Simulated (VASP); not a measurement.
A 62-atom supercell of NaCl (rock salt) holds Na vacancy with a neighbouring Cl vacancy in charge state +0. It is relaxed twice, with the total moment held at 0 and at 2 μB. All values below come from PBE GGA, VASP's PBE PAW potentials (set 64) (plane waves; VASP 6.6.1). Run with PREC = Normal, LREAL = Auto, ISYM = 0, EDIFF = 1E-5, 400 eV cut-off, 1×1×1 Γ-centred mesh, Gaussian smearing of 0.050 eV, potentials Na_pv Cl.

The supercell is sampled at Γ alone, which is coarse: total energies, pressure and levels can be off, energies of defects by several tenths of an eV.

Question: Which spin state lies lower, and by how much?

Answer: The state with 0 μB lies lower, by 4.40 eV.

The cell is a supercell with a defect, built from NaCl (rock salt).
